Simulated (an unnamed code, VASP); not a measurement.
**Cross-check of Ga19Sb19H30 (GaSb wire along [111], 38 atoms a period, H-terminated) between VASP and the unnamed code**

One calculation is typed for both programs; each brings its own data sets. How far apart do they land? Of the first pair: The structure shown is the start of the unnamed-code relaxation below; VASP solves that cell, so the two are compared at the walk's first step.

Calculated with the unnamed code; plane waves, with VASP 6.6.1 beside it; PBE.

## 1. Set-up

The cell holds 68 atoms: 19 Ga, 19 Sb and 30 H. Cell: a = 18.440 Å, b = 20.080 Å, c = 10.756 Å, α = 90.0°, β = 90.0°, γ = 90.0°. Vacuum lies along a and b. The structure's axis is c.

## 2. The unnamed code: relaxation, PBE

The unnamed code runs on its PAW soft_1 files.

The two programs are compared at the cell with which this relaxation starts, whose forces are those of its first step.

input.yaml

```yaml
crystal:
  lattice:
    - [18.44, 0.0, 0.0]
    - [0.0, 20.08, 0.0]
    - [0.0, 0.0, 10.756035515]
  atoms:
    - { symbol: Ga, position: [0.380934684, 0.432891988, 0.0] }
    - { symbol: Ga, position: [0.500000115, 0.243507883, 0.0] }
    - { symbol: Ga, position: [0.619065547, 0.432891988, 0.0] }
    - { symbol: Sb, position: [0.261869253, 0.622276092, 0.25] }
    - { symbol: Sb, position: [0.380934684, 0.432891988, 0.25] }
    - { symbol: Sb, position: [0.500000115, 0.243507883, 0.25] }
    - { symbol: Sb, position: [0.500000115, 0.622276092, 0.25] }
    - { symbol: Sb, position: [0.619065547, 0.432891988, 0.25] }
    - { symbol: Sb, position: [0.738130978, 0.622276092, 0.25] }
    - { symbol: H, position: [0.191909133, 0.406856539, 0.284368576] }
    - { symbol: H, position: [0.261869253, 0.295578779, 0.284368576] }
    - { symbol: H, position: [0.430039996, 0.785624749, 0.284368576] }
    - { symbol: H, position: [0.569960235, 0.785624749, 0.284368576] }
    - { symbol: H, position: [0.738130978, 0.295578779, 0.284368576] }
    - { symbol: H, position: [0.808091097, 0.406856539, 0.284368576] }
    - { symbol: H, position: [0.184381779, 0.581192531, 0.304233117] }
    - { symbol: H, position: [0.261869253, 0.704443215, 0.304233117] }
    - { symbol: H, position: [0.422512642, 0.202424321, 0.304233117] }
    - { symbol: H, position: [0.577487589, 0.202424321, 0.304233117] }
    - { symbol: H, position: [0.738130978, 0.704443215, 0.304233117] }
    - { symbol: H, position: [0.815618452, 0.581192531, 0.304233117] }
    - { symbol: Ga, position: [0.261869253, 0.369763953, 0.333333333] }
    - { symbol: Ga, position: [0.380934684, 0.559148058, 0.333333333] }
    - { symbol: Ga, position: [0.500000115, 0.369763953, 0.333333333] }
    - { symbol: Ga, position: [0.500000115, 0.748532162, 0.333333333] }
    - { symbol: Ga, position: [0.619065547, 0.559148058, 0.333333333] }
    - { symbol: Ga, position: [0.738130978, 0.369763953, 0.333333333] }
    - { symbol: Sb, position: [0.261869253, 0.369763953, 0.583333333] }
    - { symbol: Sb, position: [0.380934684, 0.559148058, 0.583333333] }
    - { symbol: Sb, position: [0.500000115, 0.369763953, 0.583333333] }
    - { symbol: Sb, position: [0.500000115, 0.748532162, 0.583333333] }
    - { symbol: Sb, position: [0.619065547, 0.559148058, 0.583333333] }
    - { symbol: Sb, position: [0.738130978, 0.369763953, 0.583333333] }
    - { symbol: H, position: [0.191909133, 0.533112609, 0.61770191] }
    - { symbol: H, position: [0.310974565, 0.722496714, 0.61770191] }
    - { symbol: H, position: [0.380934684, 0.232450744, 0.61770191] }
    - { symbol: H, position: [0.619065547, 0.232450744, 0.61770191] }
    - { symbol: H, position: [0.689025666, 0.722496714, 0.61770191] }
    - { symbol: H, position: [0.808091097, 0.533112609, 0.61770191] }
    - { symbol: H, position: [0.184381779, 0.328680391, 0.63756645] }
    - { symbol: H, position: [0.500000115, 0.830699285, 0.63756645] }
    - { symbol: H, position: [0.815618452, 0.328680391, 0.63756645] }
    - { symbol: Ga, position: [0.261869253, 0.496020023, 0.666666667] }
    - { symbol: Ga, position: [0.380934684, 0.306635918, 0.666666667] }
    - { symbol: Ga, position: [0.380934684, 0.685404127, 0.666666667] }
    - { symbol: Ga, position: [0.500000115, 0.496020023, 0.666666667] }
    - { symbol: Ga, position: [0.619065547, 0.685404127, 0.666666667] }
    - { symbol: Ga, position: [0.619065547, 0.306635918, 0.666666667] }
    - { symbol: Ga, position: [0.738130978, 0.496020023, 0.666666667] }
    - { symbol: Sb, position: [0.261869253, 0.496020023, 0.916666667] }
    - { symbol: Sb, position: [0.380934684, 0.306635918, 0.916666667] }
    - { symbol: Sb, position: [0.380934684, 0.685404127, 0.916666667] }
    - { symbol: Sb, position: [0.500000115, 0.496020023, 0.916666667] }
    - { symbol: Sb, position: [0.619065547, 0.685404127, 0.916666667] }
    - { symbol: Sb, position: [0.619065547, 0.306635918, 0.916666667] }
    - { symbol: Sb, position: [0.738130978, 0.496020023, 0.916666667] }
    - { symbol: H, position: [0.191909133, 0.659368679, 0.951035243] }
    - { symbol: H, position: [0.500000115, 0.169322709, 0.951035243] }
    - { symbol: H, position: [0.808091097, 0.659368679, 0.951035243] }
    - { symbol: H, position: [0.184381779, 0.454936461, 0.970899784] }
    - { symbol: H, position: [0.30344721, 0.265552356, 0.970899784] }
    - { symbol: H, position: [0.380934684, 0.76757125, 0.970899784] }
    - { symbol: H, position: [0.619065547, 0.76757125, 0.970899784] }
    - { symbol: H, position: [0.696553021, 0.265552356, 0.970899784] }
    - { symbol: H, position: [0.815618452, 0.454936461, 0.970899784] }
    - { symbol: Ga, position: [0.261869253, 0.622276092, 0.0] }
    - { symbol: Ga, position: [0.500000115, 0.622276092, 0.0] }
    - { symbol: Ga, position: [0.738130978, 0.622276092, 0.0] }
kpoints:
  mp_grid: { grid: [1, 1, 8] }
scf:
  occupations: { method: fermi_dirac, width: 0.05 }
hamiltonian:
  xc: pbe
  pseudopotentials: { kind: paw, paw: { folder: soft_1 } }
relax:
  cell: { fix: [a, b, alpha, beta, gamma] }
  max_steps: 45
  f_tol: 0.03
```

Launch:

```bash
dft run input.yaml --threads 8 --pin off --max-ram 16384MiB --backend cpu --events-out ev --progress --plain --runs-dir out
```

Numbers of over 12 decimals in the logs are rounded to 6 here.

The program printed:

```text
Engine: dft, x86_64-unknown-linux-gnu
Pseudopotentials: kind: paw
Pseudopotential: Ga, paw, valence charge 13, recommended cutoff 420 eV (normal), soft_1/Ga.paw
Pseudopotential: Sb, paw, valence charge 15, recommended cutoff 420 eV (normal), soft_1/Sb.paw
Pseudopotential: H, paw, valence charge 1, recommended cutoff 420 eV (normal), soft_1/H.paw
Functional definition: PBE
  parameter kappa = 0.804
  parameter beta = 0.066725
  exchange = pbe_x(kappa = kappa, mu = beta*pi^2/3)
  correlation = pbe_c(beta = beta)
Crystal: 68 atoms, lattice volume = 3982.693 Å³
Basis set: ecut = 420 eV, 77745 PW (Γ), exchange–correlation on 250×270×144 points (8 copies of the dense FFT grid, shifted against one another)
Bands: 349, of which v1, the nominal top of the filled ones, is band 281 counted from 1 (280 counted from 0)
Symmetry: 2 space group operations
Space group: Pm (ITA 6), of the structure as read, at distance tolerance 1.6e-4 Å
k-points: 5 of 8 (time reversal used)
Non-local potential: Ga, projectors of the file, l = 0: 2, l = 1: 2, l = 2: 3, l = 3: 1
Non-local potential: Sb, projectors of the file, l = 0: 2, l = 1: 2, l = 2: 2, l = 3: 1
Non-local potential: H, projectors of the file, l = 0: 2, l = 1: 1
PAW form: soft (Blöchl's): semilocal exchange-correlation on the pseudo side does not see the compensation charge
PAW one-centre angular grid: Ga, 590 points (default); XC on 64 Gauss nodes
PAW one-centre angular grid: Sb, 590 points (default); XC on 64 Gauss nodes
PAW one-centre angular grid: H, 110 points (default); XC on 64 Gauss nodes
Initial density: superposition of atomic densities (neutral atoms: chi_scale 0, normalization atom)
Initial wavefunctions: pseudopotential atomic-orbital guess
Functional: x = pbe(κ = 0.804, μ = 0.219515), c = pbe(β = 0.066725)
SCF iter   1: F=—  HF=-195562.341224 eV  |F-HF|=—  |Δ(HF+E_count)|=         —  Δρ=2.85e-2  dr2=3.24e1  ethr=3.10e-3  ⟨swp⟩=6.4  Hψ=7275  notcnv=0  defer=86
preconditioner: auto → Resta (q_TF=auto, 1.969 Å⁻¹)  ε∞=1.7  [insulator: Δε(μ)=1.631 eV  Ē_g=13.117 eV  σ=0.050 eV  W_gap=1.00  n_scr=512 (ndim 8)  ℏωp=11.3 eV  f_vac=0.585  D(μ)=0.00/eV (n_scr^D=0)  ε∞_Penn≈1.7  vacuum switching on, ρ_ref=1.2e-2 e/Å³]
SCF iter   2: F=—  HF=-195554.445668 eV  |F-HF|=—  |Δ(HF+E_count)|=    7.90e0  Δρ=1.20e-2  dr2=6.65e0  ethr=3.10e-3  ⟨swp⟩=3.0  Hψ=2463  notcnv=0  defer=283
SCF iter   3: F=—  HF=-195553.917193 eV  |F-HF|=—  |Δ(HF+E_count)|=   5.28e-1  Δρ=4.80e-3  dr2=4.86e0  ethr=1.18e-3  ⟨swp⟩=3.0  Hψ=2469  notcnv=0  defer=288
SCF iter   4: F=—  HF=-195553.126844 eV  |F-HF|=—  |Δ(HF+E_count)|=   7.90e-1  Δρ=1.64e-3  dr2=2.06e-1  ethr=8.65e-4  ⟨swp⟩=3.6  Hψ=3234  notcnv=0  defer=270
SCF iter   5: F=—  HF=-195553.128321 eV  |F-HF|=—  |Δ(HF+E_count)|=   1.48e-3  Δρ=7.52e-4  dr2=1.72e-2  ethr=3.67e-5  ⟨swp⟩=3.0  Hψ=2378  notcnv=0  defer=270
SCF iter   6: F=—  HF=-195553.130638 eV  |F-HF|=—  |Δ(HF+E_count)|=   2.32e-3  Δρ=2.57e-4  dr2=2.38e-3  ethr=3.06e-6  ⟨swp⟩=2.0  Hψ=2405  notcnv=0  defer=270
SCF iter   7: F=—  HF=-195553.132044 eV  |F-HF|=—  |Δ(HF+E_count)|=   1.41e-3  Δρ=8.76e-5  dr2=6.85e-4  ethr=4.23e-7  ⟨swp⟩=2.0  Hψ=2477  notcnv=0  defer=270
SCF iter   8: F=—  HF=-195553.132210 eV  |F-HF|=—  |Δ(HF+E_count)|=   1.66e-4  Δρ=2.72e-5  dr2=6.87e-5  ethr=1.22e-7  ⟨swp⟩=2.0  Hψ=2400  notcnv=0  defer=270
SCF iter   9: F=—  HF=-195553.132082 eV  |F-HF|=—  |Δ(HF+E_count)|=   1.29e-4  Δρ=1.48e-5  dr2=1.26e-5  ethr=1.22e-8  ⟨swp⟩=2.0  Hψ=2910  notcnv=0  defer=270
SCF iter  10: F=—  HF=-195553.132093 eV  |F-HF|=—  |Δ(HF+E_count)|=   1.16e-5  Δρ=7.67e-6  dr2=9.47e-6  ethr=2.24e-9  ⟨swp⟩=2.0  Hψ=1930  notcnv=0  defer=270
SCF iter  11: F=—  HF=-195553.132094 eV  |F-HF|=—  |Δ(HF+E_count)|=   4.93e-7  Δρ=2.42e-6  dr2=3.61e-7  ethr=1.68e-9  ⟨swp⟩=2.0  Hψ=2370  notcnv=0  defer=270
SCF iter  12: F=-195553.132094 eV  HF=-195553.132094 eV  |F-HF|=1.73e-8  |Δ(HF+E_count)|=   4.21e-7  Δρ=7.62e-7  dr2=3.83e-8  ethr=1.78e-11  ⟨swp⟩=5.0  Hψ=5786  notcnv=0
SCF 1 converged in 12 iterations: F = -195553.132094 eV  dr2 = 3.83e-8
  greatest PAW one-centre occupation: 0.995 electrons in one spin orbital (limit 2), on the Sb atom at site 5 (counted from 0), in its partial waves of l = 2
relax step   1: F+E_penalty+E_count = -195553.13209411 eV  Δ(F+E_penalty+E_count) = +0.000e0 eV  max|allowed force component| = 6.552e-1 eV/Å  Δτ_max = 0.0000 Å  P = -0.340 GPa  Ω = 3982.693 Å³  fix = [a, b, alpha, beta, gamma]  reactions: a -0.470, b -0.473 GPa; alpha +0.000 GPa/rad  (12 SCF iters, dr2 threshold 1.00e-7 eV, accepted)
Crystal: 68 atoms, lattice volume = 3978.040 Å³
Basis set: ecut = 420 eV, 77641 PW (Γ), exchange–correlation on 250×270×144 points (8 copies of the dense FFT grid, shifted against one another)
Initial density: handed on by an earlier stage of this run
Initial wavefunctions: those handed on with the density
[...]
atom  18  H     -0.00436834     0.00003005    -0.00016861
  atom  19  H      0.00436834     0.00003005    -0.00016861
  atom  20  H     -0.00210360     0.00369007    -0.00017266
  atom  21  H      0.00209721    -0.00367188    -0.00016735
  atom  22  Ga    -0.00329462    -0.00183727     0.00419907
  atom  23  Ga     0.00056632    -0.00042557     0.00354871
  atom  24  Ga    -0.00000000     0.00066604     0.00342686
  atom  25  Ga    -0.00000000     0.00357894     0.00417895
  atom  26  Ga    -0.00056632    -0.00042557     0.00354871
  atom  27  Ga     0.00329462    -0.00183727     0.00419907
  atom  28  Sb     0.00584902     0.00335071     0.00432698
  atom  29  Sb    -0.00106086     0.00063064     0.00021449
  atom  30  Sb     0.00000000    -0.00122254     0.00026478
  atom  31  Sb     0.00000000    -0.00668732     0.00440949
  atom  32  Sb     0.00106086     0.00063064     0.00021449
  atom  33  Sb    -0.00584902     0.00335071     0.00432698
  atom  34  H     -0.00245105     0.00084304    -0.00118494
  atom  35  H     -0.00192026     0.00175089    -0.00118930
  atom  36  H     -0.00052458    -0.00246962    -0.00120055
  atom  37  H      0.00052458    -0.00246962    -0.00120055
  atom  38  H      0.00192026     0.00175089    -0.00118930
  atom  39  H      0.00245105     0.00084304    -0.00118494
  atom  40  H     -0.00529000    -0.00304549    -0.00164925
  atom  41  H     -0.00000000     0.00611004    -0.00170689
[...]
atom  61  H      0.00075583    -0.00289365     0.00277649
  atom  62  H     -0.00289254     0.00082164     0.00278286
  atom  63  H      0.00289254     0.00082164     0.00278286
  atom  64  H     -0.00075583    -0.00289365     0.00277649
  atom  65  H      0.00215574     0.00209407     0.00278854
  atom  66  Ga    -0.00076022     0.00045399    -0.00376556
  atom  67  Ga    -0.00000000     0.00322141    -0.00110849
  atom  68  Ga     0.00076022     0.00045399    -0.00376556
  max |Σ_I F_I| component: 1.01e-5 eV/Å
--- Stress (GPa, compression-positive) ---
        0.002154      -0.000000       0.000000
       -0.000000       0.000420      -0.000006
        0.000000      -0.000006      -0.003086
  P = ⅓ Tr σ = -0.0002 GPa (-0.002 kbar)
--- Relaxed structure (6 steps of the walk, 6 accepted, 1 SCFs on fresh bases) ---
  F+E_penalty+E_count = -195554.67990089 eV   max|allowed force component| = 6.687e-3 eV/Å   (the final SCF, on the basis selected at the relaxed cell)
  cell:  # Å, volume = 3985.1884 Å³
    - [18.44, 0, 0]
    - [0, 20.08, 0]
    - [0, 0, 10.762774]
  atoms:
    - { symbol: Ga, position: [0.383067, 0.434021, 0.010561] }
    - { symbol: Ga, position: [0.5, 0.238674, -0.00679983] }
    - { symbol: Ga, position: [0.616933, 0.434021, 0.010561] }
    - { symbol: Sb, position: [0.270754, 0.617565, 0.242257] }
    - { symbol: Sb, position: [0.377558, 0.431094, 0.258354] }
    - { symbol: Sb, position: [0.5, 0.252898, 0.242257] }
    - { symbol: Sb, position: [0.5, 0.625862, 0.258339] }
    - { symbol: Sb, position: [0.622442, 0.431094, 0.258354] }
    - { symbol: Sb, position: [0.729246, 0.617565, 0.242257] }
    - { symbol: H, position: [0.189686, 0.411143, 0.285376] }
    - { symbol: H, position: [0.264768, 0.291678, 0.285365] }
    - { symbol: H, position: [0.424908, 0.785276, 0.285381] }
    - { symbol: H, position: [0.575092, 0.785276, 0.285381] }
    - { symbol: H, position: [0.735232, 0.291678, 0.285365] }
    - { symbol: H, position: [0.810314, 0.411143, 0.285376] }
    - { symbol: H, position: [0.192385, 0.585712, 0.302964] }
    - { symbol: H, position: [0.261600, 0.695814, 0.302977] }
    - { symbol: H, position: [0.430779, 0.206498, 0.302960] }
    - { symbol: H, position: [0.569221, 0.206498, 0.302960] }
    - { symbol: H, position: [0.738400, 0.695814, 0.302977] }
    - { symbol: H, position: [0.807615, 0.585712, 0.302964] }
    - { symbol: Ga, position: [0.254306, 0.365763, 0.326643] }
    - { symbol: Ga, position: [0.387380, 0.555730, 0.343318] }
    - { symbol: Ga, position: [0.5, 0.376574, 0.343305] }
    - { symbol: Ga, position: [0.5, 0.756539, 0.326668] }
    - { symbol: Ga, position: [0.612620, 0.555730, 0.343318] }
    - { symbol: Ga, position: [0.745694, 0.365763, 0.326643] }
    - { symbol: Sb, position: [0.268526, 0.373293, 0.576252] }
    - { symbol: Sb, position: [0.380421, 0.559423, 0.591226] }
    - { symbol: Sb, position: [0.5, 0.369211, 0.591219] }
    - { symbol: Sb, position: [0.5, 0.741483, 0.576270] }
    - { symbol: Sb, position: [0.619579, 0.559423, 0.591226] }
    - { symbol: Sb, position: [0.731474, 0.373293, 0.576252] }
    - { symbol: H, position: [0.188600, 0.535148, 0.620506] }
    - { symbol: H, position: [0.307394, 0.724109, 0.620487] }
    - { symbol: H, position: [0.381200, 0.228795, 0.620518] }
    - { symbol: H, position: [0.618800, 0.228795, 0.620518] }
    - { symbol: H, position: [0.692606, 0.724109, 0.620487] }
    - { symbol: H, position: [0.811400459229, 0.535148, 0.620506] }
    - { symbol: H, position: [0.194376, 0.333983, 0.639015] }
    - { symbol: H, position: [0.5, 0.820111, 0.639020] }
    - { symbol: H, position: [0.805624, 0.333983, 0.639015] }
    - { symbol: Ga, position: [0.258685, 0.497016, 0.662428] }
    - { symbol: Ga, position: [0.380277, 0.303604, 0.662437] }
    - { symbol: Ga, position: [0.378402, 0.687446, 0.662429] }
    - { symbol: Ga, position: [0.5, 0.496017, 0.669361] }
    - { symbol: Ga, position: [0.621598, 0.687446, 0.662429] }
    - { symbol: Ga, position: [0.619723, 0.303604, 0.662437] }
    - { symbol: Ga, position: [0.741315, 0.497016, 0.662428] }
    - { symbol: Sb, position: [0.269264, 0.499079, 0.912476] }
    - { symbol: Sb, position: [0.387512, 0.310983, 0.912483] }
    - { symbol: Sb, position: [0.381743, 0.678008, 0.912475] }
    - { symbol: Sb, position: [0.5, 0.496021, 0.920378] }
    - { symbol: Sb, position: [0.618257, 0.678008, 0.912475] }
    - { symbol: Sb, position: [0.612488, 0.310983, 0.912483] }
    - { symbol: Sb, position: [0.730736, 0.499079, 0.912476] }
    - { symbol: H, position: [0.186761, 0.662088, 0.952800] }
    - { symbol: H, position: [0.5, 0.163871, 0.952734] }
    - { symbol: H, position: [0.813239, 0.662088, 0.952800] }
    - { symbol: H, position: [0.194039, 0.459309, 0.969879] }
    - { symbol: H, position: [0.312391, 0.271048, 0.969887] }
    - { symbol: H, position: [0.381642, 0.757718, 0.969880] }
    - { symbol: H, position: [0.618358, 0.757718, 0.969880] }
    - { symbol: H, position: [0.687609, 0.271048, 0.969887] }
    - { symbol: H, position: [0.805961, 0.459309, 0.969879] }
    - { symbol: Ga, position: [0.257317, 0.624693, -0.00680163] }
    - { symbol: Ga, position: [0.5, 0.620023, 0.010541] }
    - { symbol: Ga, position: [0.742683, 0.624693, -0.00680163] }
```

Run time: 11 min. Hardware: 8 threads of AMD EPYC 7B13 (Zen 3), shared host; peak memory 13 GiB.

Reading the cycles: dr2 is the Hartree energy of the density residual (eV), the measure of convergence; HF is the Harris–Foulkes estimate of the energy, which meets the free energy F at convergence.

[end of part 1 of 2]

[Lines on the potential files, build, host, timing and source positions are cut from VASP's logs without a mark.]

[Logs are printed without paths, hosts, clocks, repeated set-up lines and the standing remarks that a program may print on its own settings, such as how far it seeks lower states.]

[Hosts, paths, dates, database ids (printed as entryN), source tags and the programs' standing remarks are cut or masked in the printed files.]

[VASP runs that did not converge can be left out without a line of their own.]
